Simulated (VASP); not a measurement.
Here is a VASP 6.6.1 calculation.

Contents of INCAR:

```
SYSTEM = YB7
PREC = Accurate
ENCUT = 520
EDIFF = 1E-6
ISMEAR = 0
SIGMA = 0.1
LREAL = .False.
LASPH = .True.
NELM = 80
ALGO = Normal
ISIF = 2
LWAVE = .False.
LCHARG = .False.
GGA = PE
NBANDS = 26
```

File KPOINTS:

```
regular mesh
0
Gamma
  4 4 4
  0 0 0
```

Contents of POSCAR:

```
YB7
1.0
    0.0000000000      3.3389939800      3.3389939800
    3.3389939800      0.0000000000      3.3389939800
    3.3389939800      3.3389939800      0.0000000000
Y B
1 7
Direct
    0.5000000000      0.5000000000      0.5000000000
    0.0000000000      0.0000000000      0.0000000000
    0.0000000000      0.5000000000      0.0000000000
    0.5000000000      0.0000000000      0.0000000000
    0.0000000000      0.5000000000      0.5000000000
    0.5000000000      0.0000000000      0.5000000000
    0.0000000000      0.0000000000      0.5000000000
    0.5000000000      0.5000000000      0.0000000000
```

Potentials or basis: VASP PAW PBE potentials, release 64 (Y_sv, B).

Launch:

```bash
$ cat potpaw_PBE.64/Y_sv/POTCAR potpaw_PBE.64/B/POTCAR > POTCAR
$ mpirun -np 1 vasp_std > vasp.out
```

Problem. What does it give for the band gap on the k mesh?

Solution. None (metal or under the smearing width).

Problem. Estimate the pressure.

Solution. 1.1 GPa.

Caveat: the k mesh is coarse (spacing up to 0.41 Å⁻¹), so the values aren't converged.

Cost: the PBE single point behind this (8 atoms in its input) took 15 s (wall time) on one MPI rank of AMD EPYC 9R45 (Zen 5). The host was shared with other jobs, which can slow a run.
